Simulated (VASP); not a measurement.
Here is the system:

```cif
data_Cl8Sr4
_chemical_formula_sum 'Sr4 Cl8'
_space_group_name_H-M_alt 'Fm-3m'
_space_group_IT_number 225
_space_group_name_Hall '-F 4 2 3'
_cell_length_a 6.92021
_cell_length_b 6.92021
_cell_length_c 6.92021
_cell_angle_alpha 90.000
_cell_angle_beta 90.000
_cell_angle_gamma 90.000
loop_
_atom_site_label
_atom_site_type_symbol
_atom_site_symmetry_multiplicity
_atom_site_Wyckoff_symbol
_atom_site_fract_x
_atom_site_fract_y
_atom_site_fract_z
_atom_site_occupancy
Sr1 Sr 4 a 0.00000 0.00000 0.00000 1
Cl1 Cl 8 c 0.25000 0.25000 0.25000 1
```
(The calculation used a cell of 3 atoms; values per cell refer to that cell.)

Level of theory: PBEsol GGA, VASP's PBE PAW potentials (set 64) (plane waves; VASP). Run with 480 eV cut-off, 6×6×6 Γ-centred mesh, Gaussian smearing of 0.050 eV, potentials Sr_sv Cl.

Each relaxation starts from this cell; other phases were not tried.

The cell is relaxed at 1 GPa. What happens?

The volume per atom goes from 27.62 to 26.87 Å³ (-2.7 %), and the cell becomes a = b = c = 6.8576 Å, α = β = γ = 90.00°, space group Fm-3m. The gap on the mesh goes from 5.22 to 5.32 eV.

The cell is relaxed at 5 GPa. What happens?

The volume per atom goes from 27.62 to 24.85 Å³ (-10.0 %), and the cell becomes a = b = c = 6.681 Å, α = β = γ = 90.00°, space group Fm-3m. The gap on the mesh goes from 5.22 to 5.23 eV.

Failed runs are left out, and for metals the shear rows, which the mesh's noise covers.

The compound is SrCl2 in the fluorite structure.
